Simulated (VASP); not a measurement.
VASP runs on Li2S (antifluorite) share one base input (PBE GGA, plane waves, VASP's PBE PAW potentials (set 64)) and change the settings named in each case.

KPOINTS:
```
Automatic mesh
0
gamma
7 7 7
0 0 0
```

**INCAR**
```
# general
SYSTEM = Li2S
PREC   = Accurate
ENCUT  = 520
LREAL  = .FALSE.
LASPH  = .TRUE.

# electronic loop
EDIFF  = 1E-6
NELM   = 100
ALGO   = Normal

# smearing
ISMEAR = 0
SIGMA  = 0.05

# functional
GGA    = PE

# ions
ISIF   = 2

# output
LWAVE  = .FALSE.
LCHARG = .FALSE.
```

POSCAR:
```
Li2S
5.720
  0.0000000000   0.5000000000   0.5000000000
  0.5000000000   0.0000000000   0.5000000000
  0.5000000000   0.5000000000   0.0000000000
Li S
2 1
Cart
  0.2500000000   0.2500000000   0.2500000000
  0.7500000000   0.7500000000   0.7500000000
  0.0000000000   0.0000000000   0.0000000000
```

POTCAR, in this order: Li_sv S (PBE.64 set). Program: vasp_std.

| change | E(σ→0) (eV/atom) | −TS (eV) |
|---|---|---|
| base run | -3.9986 | 0.0000 |
| NELECT = 11.5 | ___ | ___ |
| NELECT = 11.9 | ___ | ___ |
| NELECT = 11.98 | -4.0078 | -0.0004 |
| NELECT = 12.02 | -3.9659 | -0.0005 |
| NELECT = 12.1 | -3.8294 | -0.0003 |
| NELECT = 12.5 | -3.0895 | -0.0006 |

Fill in the missing entries.

- NELECT = 11.9, E(σ→0) (eV/atom): -4.0412
- NELECT = 11.9, −TS (eV): -0.0021
- NELECT = 11.5, E(σ→0) (eV/atom): -4.1642
- NELECT = 11.5, −TS (eV): -0.0029

Charged cells carry a uniform compensating background. Their energies depend on the arbitrary zero of the average potential, so a lower energy on removing electrons doesn't mean a more stable crystal. Their small −TS also depends on how the 7×7×7 mesh samples the band edges.

Left out are runs that ran out of time, are held back, or changed the cell or the kind of run, fixed moments of cells without a moment, rows past the twelfth, gaps on odd meshes, pressures of charged cells and columns that move by less than the noise.

The compound is Li2S in the antifluorite structure. The cell was not relaxed at this level.
